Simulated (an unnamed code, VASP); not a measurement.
Two plane-wave programs on ZnCdTeSe (an interface model)

```
Cd Se Zn Te
1.0
     4.30557    0.00000    0.00000
     0.00000    6.08900    0.00000
     0.00000    0.00000   17.15766
Cd Se Zn Te
4 4 4 4
Direct
  0.00000 0.01654 0.00005
  0.50000 0.52201 0.12256
  0.00000 0.02201 0.25244
  0.50000 0.51654 0.37495
  0.50000 0.26822 0.99757
  0.00000 0.77086 0.12677
  0.50000 0.27086 0.24823
  0.00000 0.76822 0.37743
  0.00000 0.98217 0.49790
  0.50000 0.48066 0.62735
  0.00000 0.98066 0.74765
  0.50000 0.48217 0.87710
  0.50000 0.22977 0.50255
  0.00000 0.72976 0.62298
  0.50000 0.22976 0.75202
  0.00000 0.72977 0.87245
```

Alike in both runs: functional PBEsol; k mesh 6 × 4 × 1; occupations gaussian, width 0.02 eV; no spin polarisation.

The unnamed code relaxed the structure, and its values are those at the end. VASP's run is a single point on that final structure, the one shown.

|  | VASP | unnamed code |
| --- | --- | --- |
| version | VASP 6.6.1 | unnamed code |
| potentials or method | VASP PAW PBE potentials, release 64 (Cd, Se, Zn, Te) | scalar-relativistic, plane waves, PAW |
| plane-wave cutoff (eV) | 520 | 420 |
| valence electrons in the cell | 144 | 256 |

```csv
,VASP,unnamed code,unnamed code less VASP
gap on the k mesh at the Fermi level (eV),0.55,0.54,-0.003
least direct gap on the mesh (eV),0.55,0.54,-0.003
pressure (GPa),0.0,-0.2,-0.23
rms of the force components (eV/Å),0.006,0.001,-0.0052
```

The two sets of potentials don't hold the same shells in valence.

Caveats: the PAW data sets were made with another functional, which shifts forces and pressure a little (VASP); spin-orbit coupling is left out, which moves the levels of the heavy elements. As with any semilocal functional, this PBEsol gap is likely too small.

Cost of the runs:

- unnamed code: 123 s of wall time on 4 threads of an AMD EPYC 7R13 (Zen 3), started by `dft run input.yaml --threads 4 --pin off --max-ram 11264MiB --backend cpu --events-out ev --progress --plain --runs-dir out`.

Each run was timed once on a shared host, so it is rough. The unnamed code's time covers its whole relaxation, of 7 steps. The unnamed code was a development build. These times show the scale of the cost.
